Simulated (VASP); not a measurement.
# MgTiCO (an interface model) in VASP: relaxation of the atoms with PBEsol

Aim: the relaxation of the atoms of MgTiCO (an interface model) with PBEsol.

All numbers are computed with VASP 6.6.1; they aren't measurements. Logs are shortened: lines on timing, memory, paths and dates and some standing lists are left out, and cuts for length are marked.

**1. Starting point**

The cell holds a interface, 16 atoms: a = 2.975 Å, b = 2.975 Å, c = 27.100 Å, α = 90.00°, β = 90.00°, γ = 90.00°.

The cell was built by a generator and needn't be a form met in nature.

**2. Relaxation of the atoms, PBEsol**

File INCAR:

```
SYSTEM = MgTiCO
PREC     = Accurate       ! precision mode
ENCUT    = 520            ! plane-wave cutoff, eV
EDIFF    = 1E-7           ! SCF threshold, eV
ISMEAR   = 1              ! smearing method
SIGMA    = 0.1            ! smearing width, eV
LREAL    = .FALSE.        ! projectors in reciprocal space
LASPH    = .TRUE.         ! aspherical terms in the spheres
NELM     = 120            ! most SCF steps
ALGO     = Normal         ! electronic algorithm
ISIF     = 2              ! what is computed and relaxed
LWAVE    = .FALSE.        ! write WAVECAR
LCHARG   = .FALSE.        ! write CHGCAR
LDIPOL   = .TRUE.       
IDIPOL   = 3            
DIPOL    = 0.5 0.5 0.497
GGA      = PS             ! functional
IBRION   = 2              ! ionic algorithm
NSW      = 90             ! ionic steps
EDIFFG   = -0.02          ! ionic threshold
```

File KPOINTS:

```
regular mesh
0
G
  11 11 1
  0 0 0
```

File POSCAR:

```
MgTiCO
1.0
    2.9754204700      0.0000000000      0.0000000000
    0.0000000000      2.9754204700      0.0000000000
    0.0000000000      0.0000000000     27.0999217200
Mg O Ti C
4 4 4 4
Direct
    0.0000000000      0.0000000000      0.2214028500
    0.5000000000      0.5000000000      0.2990392400
    1.0000000000      1.0000000000      0.3766756300
    0.5000000000      0.5000000000      0.4543120100
    0.5000000000      0.5000000000      0.2214028500
    0.0000000000      1.0000000000      0.2990392400
    0.5000000000      0.5000000000      0.3766756300
    0.0000000000      1.0000000000      0.4543120100
    0.0000000000      0.0000000000      0.5354930600
    0.5000000000      0.5000000000      0.6165277600
    0.0000000000      0.0000000000      0.6975624500
    0.5000000000      0.5000000000      0.7785971500
    0.5000000000      0.5000000000      0.5354930600
    0.0000000000      0.0000000000      0.6165277600
    0.5000000000      0.5000000000      0.6975624500
    0.0000000000      0.0000000000      0.7785971500
```

Potentials or basis: VASP PAW PBE potentials, release 64 (Mg, O, Ti_sv, C).

Launch:

```
cat potpaw_PBE.64/Mg/POTCAR potpaw_PBE.64/O/POTCAR potpaw_PBE.64/Ti_sv/POTCAR potpaw_PBE.64/C/POTCAR > POTCAR
mpirun -np 1 vasp_std > vasp.out
```

OUTCAR:

```text
SYSTEM = MgTiCO
   PREC = Accurate
   ENCUT = 520
   EDIFF = 1E-7
   ISMEAR = 1
   LREAL = .FALSE.
   LASPH = .TRUE.
   NELM = 120
   ISIF = 2
   GGA = PS
   IBRION = 2
   NSW = 90
   EDIFFG = -0.02

 ion  position               nearest neighbor table
   1  0.000  0.000  0.221-   5 2.10   5 2.10   5 2.10   5 2.10   6 2.10   2 2.98   2 2.98   2 2.98
                             2 2.98
   2  0.500  0.500  0.299-   6 2.10   6 2.10   6 2.10   6 2.10   7 2.10   5 2.10   3 2.98   3 2.98
                             1 2.98   3 2.98   1 2.98   1 2.98   3 2.98   1 2.98
   3  0.000  0.000  0.377-   8 2.10   7 2.10   7 2.10   7 2.10   7 2.10   6 2.10   4 2.98   4 2.98
                             4 2.98   4 2.98   2 2.98   2 2.98   2 2.98   2 2.98
   4  0.500  0.500  0.454-   7 2.10   8 2.10   8 2.10   8 2.10   8 2.10  13 2.20   3 2.98   3 2.98
                             3 2.98   3 2.98   9 3.04   9 3.04   9 3.04   9 3.04
   5  0.500  0.500  0.221-   1 2.10   1 2.10   1 2.10   1 2.10   2 2.10
   6  0.000  0.000  0.299-   2 2.10   2 2.10   2 2.10   2 2.10   3 2.10   1 2.10
   7  0.500  0.500  0.377-   4 2.10   3 2.10   3 2.10   3 2.10   3 2.10   2 2.10
   8  0.000  0.000  0.454-   3 2.10   4 2.10   4 2.10   4 2.10   4 2.10   9 2.20
   9  0.000  0.000  0.535-  13 2.10  13 2.10  13 2.10  13 2.10  14 2.20   8 2.20   4 3.04   4 3.04
                             4 3.04   4 3.04
  10  0.500  0.500  0.617-  14 2.10  14 2.10  14 2.10  14 2.10  15 2.20  13 2.20
  11  0.000  0.000  0.698-  15 2.10  15 2.10  15 2.10  15 2.10  14 2.20  16 2.20
  12  0.500  0.500  0.779-  16 2.10  16 2.10  16 2.10  16 2.10  15 2.20
  13  0.500  0.500  0.535-   9 2.10   9 2.10   9 2.10   9 2.10  10 2.20   4 2.20
  14  0.000  0.000  0.617-  10 2.10  10 2.10  10 2.10  10 2.10  11 2.20   9 2.20
  15  0.500  0.500  0.698-  11 2.10  11 2.10  11 2.10  11 2.10  10 2.20  12 2.20
  16  0.000  0.000  0.779-  12 2.10  12 2.10  12 2.10  12 2.10  11 2.20

  LATTYP: Found a simple tetragonal cell.
 ALAT       =     2.9754204700
 C/A-ratio  =     9.1079301205

  Lattice vectors:

 A1 = (   2.9754204700,   0.0000000000,   0.0000000000)
 A2 = (   0.0000000000,   2.9754204700,   0.0000000000)
 A3 = (   0.0000000000,   0.0000000000,  27.0999217200)

Analysis of symmetry for initial positions (statically):
=====================================================================
 Subroutine PRICEL returns:
 Original cell was already a primitive cell.

 Routine SETGRP: Setting up the symmetry group for a
 simple tetragonal supercell.

 Subroutine GETGRP returns: Found  8 space group operations
 (whereof  8 operations were pure point group operations)
 out of a pool of 16 trial point group operations.

The static configuration has the point symmetry C_4v.

Analysis of symmetry for dynamics (positions and initial velocities):
[... 173 lines left out ...]
   NGX = 11   NGY = 11   NGZ =101

 dipolmoment           0.000000      0.000000     -0.024772 electrons x Angstroem

--------------------------------------- Ionic step        1  -------------------------------------------

 number of electron      95.9999982 magnetization

 Free energy of the ion-electron system (eV)
  ---------------------------------------------------
  ext. energy  EPLUGINS =         0.00000000
  ---------------------------------------------------
  free energy    TOTEN  =      -126.88180049 eV

  energy without entropy =     -126.87975180  energy(sigma->0) =     -126.88111759

------------------------ aborting loop because EDIFF is reached ----------------------------------------

  FORCE on cell =-STRESS in cart. coord.  units (eV):
  Direction    XX          YY          ZZ          XY          YZ          ZX
  --------------------------------------------------------------------------------------
  -------------------------------------------------------------------------------------
  Total        1.4295967      1.4295967     -2.1349361      0.0000000      0.0000000      0.0000000
  in kB        9.5468342      9.5468342    -14.2570849      0.0000000      0.0000000      0.0000000
  external PRESSURE =       1.6121945 kB  Pullay stress =       0.0000000 kB
[... 131 lines left out ...]
  FREE ENERGIE OF THE ION-ELECTRON SYSTEM (eV)
  ---------------------------------------------------
  free  energy   TOTEN  =      -126.9970793032 eV

  energy  without entropy=     -126.9964216793  energy(sigma->0) =     -126.99686010

[... ionic steps 4 to 9 ...]

--------------------------------------- Ionic step       10  -------------------------------------------

 number of electron      95.9999961 magnetization

------------------------ aborting loop because EDIFF is reached ----------------------------------------
[... 95 lines left out ...]
--------------------------------------- Ionic step       12  -------------------------------------------

 number of electron      95.9999962 magnetization

 dipolmoment           0.000000      0.000000      0.076451 electrons x Angstroem

 Free energy of the ion-electron system (eV)
  ---------------------------------------------------
  ext. energy  EPLUGINS =         0.00000000
  ---------------------------------------------------
  free energy    TOTEN  =      -127.01240214 eV

  energy without entropy =     -127.01117682  energy(sigma->0) =     -127.01199370

 E-fermi :   3.4755     XC(G=0):  -8.3397

 val. band max:        3.4738301473   @ k =   0.2727   0.2727   0.0000
 cond. band min:       3.4998448222   @ k =   0.4545   0.3636   0.0000
 fundamental gap:      0.0260146750
 Fermi energy:         3.4755386070

 k-point     1 :       0.0000    0.0000    0.0000
  band No.  band energies     occupation
      1     -52.6974      2.00000
      2     -52.6264      2.00000
      3     -52.5652      2.00000
      4     -52.4446      2.00000
      5     -29.3287      2.00000
      6     -29.2069      2.00000
[... 1249 lines left out ...]
     56       7.0820      0.00000
     57       7.1648      0.00000

------------------------ aborting loop because EDIFF is reached ----------------------------------------

 vacuum level on the upper side and lower side of the slab       (xc-potential included)         0.544        -0.948

  FORCE on cell =-STRESS in cart. coord.  units (eV):
  Direction    XX          YY          ZZ          XY          YZ          ZX
  --------------------------------------------------------------------------------------
  -------------------------------------------------------------------------------------
  Total        1.8150615      1.8150615      0.0532568      0.0000000     -0.0000000      0.0000000
  in kB       12.1209651     12.1209651      0.3556486      0.0000000     -0.0000000      0.0000000
  external PRESSURE =       8.1991929 kB  Pullay stress =       0.0000000 kB
[... 31 lines left out ...]
  FREE ENERGIE OF THE ION-ELECTRON SYSTEM (eV)
  ---------------------------------------------------
  free  energy   TOTEN  =      -127.0124021441 eV

  energy  without entropy=     -127.0111768237  energy(sigma->0) =     -127.01199370

 reached required accuracy - stopping structural energy minimisation

 vacuum level on the upper side and lower side of the slab         7.771         6.255
```

OSZICAR:

```text
N       E                     dE             d eps       ncg     rms          rms(c)
DAV:   1     0.126038207795E+04    0.12604E+04   -0.47577E+04  2538   0.174E+03
DAV:   2     0.742434336716E+02   -0.11861E+04   -0.11422E+04  2637   0.526E+02
DAV:   3    -0.134268983734E+03   -0.20851E+03   -0.20228E+03  3571   0.199E+02
[... 182 lines left out ...]
DAV:   4    -0.127012406497E+03    0.63761E-05   -0.47200E-05  3336   0.920E-02    0.128E-02
DAV:   5    -0.127012402302E+03    0.41954E-05   -0.34812E-05  3108   0.639E-02    0.532E-03
DAV:   6    -0.127012402427E+03   -0.12515E-06   -0.11659E-05  2816   0.286E-02    0.509E-03
DAV:   7    -0.127012402151E+03    0.27606E-06   -0.23214E-06  3091   0.109E-02    0.253E-03
DAV:   8    -0.127012402182E+03   -0.30839E-07   -0.18095E-06  2570   0.103E-02    0.175E-03
DAV:   9    -0.127012402144E+03    0.37735E-07   -0.30740E-07  2263   0.543E-03
  12 F= -.12701240E+03 E0= -.12701199E+03  d E =-.140374E-03
```

It took 85 min on 1 thread of Intel Xeon Platinum 8375C at 2.90GHz (Ice Lake), shared host; peak memory 0.51 GiB.

What came out:

| Quantity | Value |
| --- | --- |
| Free energy | -127.0124 eV |
| Energy gained by relaxing | 8.2 meV/atom |
| Ionic steps | 12 |
| Largest force after relaxing | 0.019 eV/Å |
| Band gap on the k mesh | none (metal or under the smearing width) |

Forces on the atoms (eV/Å):
```
Mg   0.000  0.000 -0.019
Mg   0.000  0.000  0.004
Mg   0.000  0.000  0.003
Mg   0.000  0.000 -0.002
O    0.000  0.000 -0.011
O    0.000  0.000 -0.004
O    0.000  0.000  0.014
O    0.000  0.000  0.011
Ti   0.000  0.000  0.004
Ti   0.000  0.000 -0.007
Ti   0.000  0.000 -0.012
Ti   0.000  0.000  0.002
C    0.000  0.000  0.004
C    0.000  0.000  0.001
C    0.000  0.000 -0.001
C    0.000  0.000  0.011
```

Step by step:
```csv
step,energy change (eV),largest force (eV/Å),pressure (GPa)
1,0.0000,1.5879,0.16
2,-0.1153,0.2383,0.49
3,-0.1153,0.2449,0.49
4,-0.1231,0.1457,0.55
5,-0.1250,0.1582,0.60
6,-0.1284,0.0859,0.70
7,-0.1284,0.0834,0.70
8,-0.1300,0.0413,0.78
9,-0.1301,0.0385,0.81
10,-0.1305,0.0249,0.82
11,-0.1305,0.0231,0.82
12,-0.1306,0.0189,0.82
```

Final structure:
```cif
data_structure
_symmetry_space_group_name_H-M 'P 1'
_symmetry_Int_Tables_number 1
_cell_length_a 2.9754
_cell_length_b 2.9754
_cell_length_c 27.0999
_cell_angle_alpha 90.000
_cell_angle_beta 90.000
_cell_angle_gamma 90.000
_cell_volume 239.92
loop_
_atom_site_label
_atom_site_type_symbol
_atom_site_fract_x
_atom_site_fract_y
_atom_site_fract_z
_atom_site_occupancy
Mg1 Mg 0.00000 0.00000 0.22201 1
Mg2 Mg 0.50000 0.50000 0.29862 1
Mg3 Mg 0.00000 0.00000 0.37644 1
Mg4 Mg 0.50000 0.50000 0.45425 1
O1 O 0.50000 0.50000 0.22023 1
O2 O 0.00000 0.00000 0.29894 1
O3 O 0.50000 0.50000 0.37637 1
O4 O 0.00000 0.00000 0.45415 1
Ti1 Ti 0.00000 0.00000 0.53787 1
Ti2 Ti 0.50000 0.50000 0.61753 1
Ti3 Ti 0.00000 0.00000 0.69678 1
Ti4 Ti 0.50000 0.50000 0.77483 1
C1 C 0.50000 0.50000 0.53701 1
C2 C 0.00000 0.00000 0.61736 1
C3 C 0.50000 0.50000 0.69765 1
C4 C 0.00000 0.00000 0.77917 1
```

Levels at points of the mesh, in eV from the Fermi level:
| k point | band 45 | band 46 | band 47 | band 48 | band 49 | band 50 | band 51 | band 52 |
| --- | --- | --- | --- | --- | --- | --- | --- | --- |
| (0.00, 0.00, 0.00) | 0.03 | 0.08 | 0.08 | 0.43 | 0.58 | 0.58 | 1.46 | 1.49 |

Caveat: the PAW data sets were made with another functional, which shifts forces and pressure a little; semilocal functionals often make such compounds metallic where correlation or magnetic order opens a gap, which also shifts bond lengths.
